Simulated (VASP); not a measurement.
VASP runs on La (atoms displaced from the space group 194 structure) share one base input (PBE GGA, plane waves, VASP's PBE PAW potentials (set 64)) and change the settings named in each case.

POSCAR:
```
La
1
    3.7609530000     0.0000000000     0.0000000000
   -1.8804760000     3.2570800000     0.0000000000
    0.0000000000     0.0000000000     6.1062600000
La
2
Direct
  0.3355940000   0.6598780000   0.2438970000
  0.6644060000   0.3401220000   0.7561030000
```

INCAR:
```
SYSTEM = La
PREC = Accurate
ENCUT = 300
EDIFF = 1E-6
NELM = 100
ALGO = Normal
LREAL = .FALSE.
LASPH = .TRUE.
ISMEAR = 0
SIGMA = 0.1
GGA = PE
LMAXMIX = 6
LWAVE = .FALSE.
LCHARG = .FALSE.
ISIF = 2
```

File KPOINTS:
```
Automatic mesh
0
Gamma
10 10 6
0 0 0
```

POTCAR, in this order: La (PBE.64 set). Program: vasp_std.

| change | E(σ→0) (eV/atom) | pressure (GPa) | largest force (eV/Å) | −TS (eV) |
|---|---|---|---|---|
| base run | -4.8501 | -0.03 | 0.102 | -0.0186 |
| EDIFF = 1E-02 | -4.8499 | -1.18 | 0.100 | -0.0185 |
| NBANDS = 13 | -4.8501 | -0.02 | 0.102 | -0.0186 |
| GGA = PS | -5.2930 | -2.09 | 0.086 | -0.0185 |
| GGA removed, GGA_COMPAT = .FALSE., LNONCOLLINEAR = .TRUE., LSORBIT = .TRUE., MAGMOM = 0.0 0.0 0.0 0.0 0.0 0.0, POTCAR La (LDA.64 set), program vasp_ncl | -5.7955 | -3.60 | 0.078 | -0.0184 |
 Energies of different potentials or functionals have different zeros.  At 300 eV the pressure can carry a Pulay error.

Left out are runs that ran out of time, are held back, or changed the cell or the kind of run, fixed moments of cells without a moment, rows past the twelfth, gaps on odd meshes, pressures of charged cells and columns that move by less than the noise.

The structure was generated: La was put into an ordered model structure, which need not be its known phase. The cell was not relaxed at this level, its atoms were moved at random.
